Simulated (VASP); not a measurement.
Level of theory: PBE GGA, VASP's PBE PAW potentials (set 64) (plane waves; VASP).

VASP ran on this input.

File KPOINTS:
```
Automatic mesh
0
Gamma
7 7 7
0 0 0
```

### POSCAR
```
MgS
3.7041720
  0.0000000000   0.7071067434   0.7071067434
  0.7071067434   0.0000000000   0.7071067434
  0.7071067434   0.7071067434   0.0000000000
Mg S
1 1
Direct
 -0.0075110000  -0.0173060000  -0.0021130000
  0.5075110000   0.5173060000   0.5021130000
```

**INCAR**
```
# general
SYSTEM = MgS
PREC   = Accurate
ENCUT  = 300
LREAL  = F
LASPH  = T

# electronic loop
EDIFF  = 1E-6
NELM   = 100
ALGO   = Normal

# smearing
ISMEAR = -1
SIGMA  = 0.02

# functional
GGA    = PE

# ions
ISIF   = 2

# output
LWAVE  = F
LCHARG = F
```

POTCAR, in this order: Mg S (PBE.64 set). Program: vasp_std.

Output of the run:

**OUTCAR**
```
 ion  position               nearest neighbor table
   1  0.992  0.983  0.998-   2 2.49   2 2.52   2 2.57   2 2.67   2 2.72   2 2.75
   2  0.508  0.517  0.502-   1 2.49   1 2.52   1 2.57   1 2.67   1 2.72   1 2.75
  LATTYP: Found a face centered cubic cell.
 ALAT       =     5.2384900000
 Subroutine PRICEL returns:
 Original cell was already a primitive cell.
 Subroutine GETGRP returns: Found  1 space group operations
The static configuration has the point symmetry C_1 .
The dynamic configuration has the point symmetry C_1 .
 Subroutine INISYM returns: Found  1 space group operations
 Subroutine IBZKPT returns following result:
 Found    172 irreducible k-points:

 Following reciprocal coordinates:
            Coordinates               Weight
  0.000000  0.000000  0.000000      1.000000
  0.142857  0.000000  0.000000      2.000000
  0.000000  0.142857  0.000000      2.000000
  0.000000  0.000000  0.142857      2.000000
  0.142857  0.142857  0.142857      2.000000
  0.285714  0.000000  0.000000      2.000000
  0.000000  0.285714  0.000000      2.000000
  0.000000  0.000000  0.285714      2.000000
  0.285714  0.285714  0.285714      2.000000
  0.428571  0.000000  0.000000      2.000000
  0.000000  0.428571  0.000000      2.000000
  0.000000  0.000000  0.428571      2.000000
  0.428571  0.428571  0.428571      2.000000
  0.142857  0.142857  0.000000      2.000000
  0.000000  0.142857  0.142857      2.000000
  0.142857  0.000000  0.142857      2.000000
  0.285714  0.142857  0.000000      2.000000
  0.000000  0.285714  0.142857      2.000000
  0.142857  0.000000  0.285714      2.000000
  0.142857  0.142857 -0.142857      2.000000
  0.285714  0.142857  0.285714      2.000000
  0.142857  0.285714  0.000000      2.000000
  0.142857 -0.142857 -0.142857      2.000000
  0.285714  0.285714  0.142857      2.000000
  0.000000  0.142857  0.285714      2.000000
 -0.142857  0.142857 -0.142857      2.000000
  0.142857  0.285714  0.285714      2.000000
  0.285714  0.000000  0.142857      2.000000
  0.428571  0.142857  0.000000      2.000000
  0.000000  0.428571  0.142857      2.000000
  0.142857  0.000000  0.428571      2.000000
  0.142857  0.142857 -0.285714      2.000000
  0.428571  0.285714  0.428571      2.000000
  0.142857  0.428571  0.000000      2.000000
  0.285714 -0.142857 -0.142857      2.000000
  0.428571  0.428571  0.285714      2.000000
  0.000000  0.142857  0.428571      2.000000
 -0.142857  0.285714 -0.142857      2.000000
  0.285714  0.428571  0.428571      2.000000
  0.428571  0.000000  0.142857      2.000000
   k-points           NKPTS =    172   k-points in BZ     NKDIM =    172   number of bands    NBANDS=      8
   number of dos      NEDOS =    301   number of ions     NIONS =      2
   total plane-waves  NPLWV =  13824
   dimension x,y,z NGX =    24 NGY =   24 NGZ =   24
   dimension x,y,z NGXF=    48 NGYF=   48 NGZF=   48
   ions per type =               1   1
   PREC   = accura    normal or accurate (medium, high low for compatibility)
   ISTART =      0    job   : 0-new  1-cont  2-samecut
   ICHARG =      2    charge: 1-file 2-atom 10-const
   ISPIN  =      1    spin polarized calculation?
   LNONCOLLINEAR =      F non collinear calculations
   LSORBIT =      F    spin-orbit coupling
   INIWAV =      1    electr: 0-lowe 1-rand  2-diag
   ENCUT  =  300.0 eV  22.05 Ry    4.70 a.u.   5.23  5.23  5.23*2*pi/ulx,y,z
   NELM   =    100;   NELMIN=  2; NELMDL= -5     # of ELM steps
   EDIFF  = 0.1E-05   stopping-criterion for ELM
   LREAL  =      F    real-space projection
   NLSPLINE    = F    spline interpolate recip. space projectors
   LMAXMIX     =    2 max onsite mixed and CHGCAR
...
```

OSZICAR:
```
       N       E                     dE             d eps       ncg     rms          rms(c)
DAV:   1     0.134037628741E+02    0.13404E+02   -0.27533E+03  2992   0.501E+02
DAV:   2    -0.834496320805E+01   -0.21749E+02   -0.20513E+02  3944   0.889E+01
DAV:   3    -0.888488731170E+01   -0.53992E+00   -0.53992E+00  3304   0.185E+01
DAV:   4    -0.888694011103E+01   -0.20528E-02   -0.20528E-02  4288   0.122E+00
DAV:   5    -0.888694115037E+01   -0.10393E-05   -0.10395E-05  3528   0.263E-02    0.441E+00
DAV:   6    -0.850503655108E+01    0.38190E+00   -0.99241E-01  2816   0.490E+00    0.346E+00
DAV:   7    -0.846280101296E+01    0.42236E-01   -0.24615E-01  3448   0.263E+00    0.230E+00
DAV:   8    -0.846277612557E+01    0.24887E-04   -0.13767E-02  3336   0.970E-01    0.854E-01
DAV:   9    -0.846258986969E+01    0.18626E-03   -0.57638E-04  3208   0.185E-01    0.256E-01
DAV:  10    -0.846263289403E+01   -0.43024E-04   -0.16297E-04  3776   0.843E-02    0.249E-02
DAV:  11    -0.846262907120E+01    0.38228E-05   -0.19763E-05  3160   0.231E-02    0.709E-03
DAV:  12    -0.846262916241E+01   -0.91204E-07   -0.47375E-07  1632   0.564E-03
   1 F= -.84626292E+01 E0= -.84626292E+01  d E =-.166037E-11
```

### OUTCAR
```
------------------------ aborting loop because EDIFF is reached ----------------------------------------
  FORCE on cell =-STRESS in cart. coord.  units (eV):
  Direction    XX          YY          ZZ          XY          YZ          ZX
  --------------------------------------------------------------------------------------
  Total        0.0399657     -0.1603096      0.2115534     -0.0130936     -0.0175485     -0.0375976
  in kB        1.7817227     -7.1468023      9.4313153     -0.5837293     -0.7823344     -1.6761457
  external PRESSURE =       1.3554119 kB  Pullay stress =       0.0000000 kB
  volume of cell :       35.94
      direct lattice vectors                 reciprocal lattice vectors
     0.000000000  2.619245000  2.619245000    -0.190894704  0.190894704  0.190894704
     2.619245000  0.000000000  2.619245000     0.190894704 -0.190894704  0.190894704
     2.619245000  2.619245000  0.000000000     0.190894704  0.190894704 -0.190894704
 POSITION                                       TOTAL-FORCE (eV/Angst)
 -----------------------------------------------------------------------------------
      5.18763      5.21328      5.17349         0.251402      0.115207      0.341969
      2.67011      2.64445      2.68425        -0.251402     -0.115207     -0.341969
 -----------------------------------------------------------------------------------
    total drift:                                0.000041      0.000121      0.000001
  FREE ENERGIE OF THE ION-ELECTRON SYSTEM (eV)
  ---------------------------------------------------
  free  energy   TOTEN  =        -8.4626291624 eV

  energy  without entropy=       -8.4626291624  energy(sigma->0) =       -8.46262916
```
(Selected blocks of OUTCAR.)

The structure comes from a computed database's MgS entry; how it stands against other phases isn't given here. The cell was not relaxed at this level, atoms are displaced from their ideal sites.
